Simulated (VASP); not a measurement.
Given:

```yaml
crystal:
  lattice:
    - [0.00000, 3.28181, 3.28181]
    - [3.28181, 0.00000, 3.28181]
    - [3.28181, 3.28181, 0.00000]
  atoms:
    - { symbol: Ag, position: [0.00000, 0.00000, 0.00000] }
    - { symbol: I, position: [0.25000, 0.25000, 0.25000] }
```

The numbers are results of r2SCAN meta-GGA, VASP's PBE PAW potentials (set 64) (plane waves; VASP 6.6.1), not measurements. Numerical set-up: 400 eV cut-off, 8×8×8 Γ-centred mesh, tetrahedra with Blöchl corrections, potentials Ag I.

Unless said otherwise, spin-orbit coupling is left out, though it shifts the bands of the heavy elements here.

Question: Tabulate the total density of states (states/eV per cell) against energy (eV; zero at the valence-band maximum or, without a gap, the Fermi level).

Answer: 
```tsv
E (eV)	DOS (states/eV)
-9.94	0.00
-9.70	0.00
-9.58	0.00
-9.34	0.00
-9.22	0.00
-8.98	0.00
-8.74	0.00
-8.62	0.00
-8.38	0.00
-8.26	0.00
-8.02	0.00
-7.78	0.00
-7.66	0.00
-7.42	0.00
-7.30	0.00
-7.06	0.00
-6.82	0.00
-6.70	0.00
-6.46	0.00
-6.34	0.00
-6.10	0.00
-5.98	0.00
-5.74	0.00
-5.50	0.00
-5.38	0.00
-5.14	0.00
-5.02	0.00
-4.78	0.00
-4.54	0.00
-4.42	0.07
-4.18	7.69
-4.06	10.7
-3.82	9.15
-3.58	0.36
-3.46	0.00
-3.22	0.00
-3.10	0.24
-2.86	7.89
-2.62	4.88
-2.50	2.54
-2.26	1.06
-2.14	0.94
-1.90	2.14
-1.66	2.49
-1.54	2.99
-1.30	3.18
-1.18	3.04
-0.94	3.09
-0.70	2.58
-0.58	1.75
-0.34	1.00
-0.22	0.65
0.02	0.01
0.26	0.00
0.38	0.00
0.62	0.00
0.74	0.00
0.98	0.00
1.22	0.00
1.34	0.00
1.58	0.00
1.70	0.00
1.94	0.00
2.06	0.01
2.30	0.05
2.54	0.09
2.66	0.11
2.90	0.17
3.02	0.21
3.26	0.42
3.50	0.81
3.62	0.93
3.86	0.97
3.98	1.09
4.22	1.94
4.46	2.04
4.58	1.77
4.82	0.88
4.94	0.75
5.18	0.77
```
Within 2 eV below the valence-band maximum the largest weight inside VASP's projection spheres is Ag d, then I p.

The structure was generated: AgI was put into the zinc blende type (F-43m), which need not be its known phase. It was relaxed first.
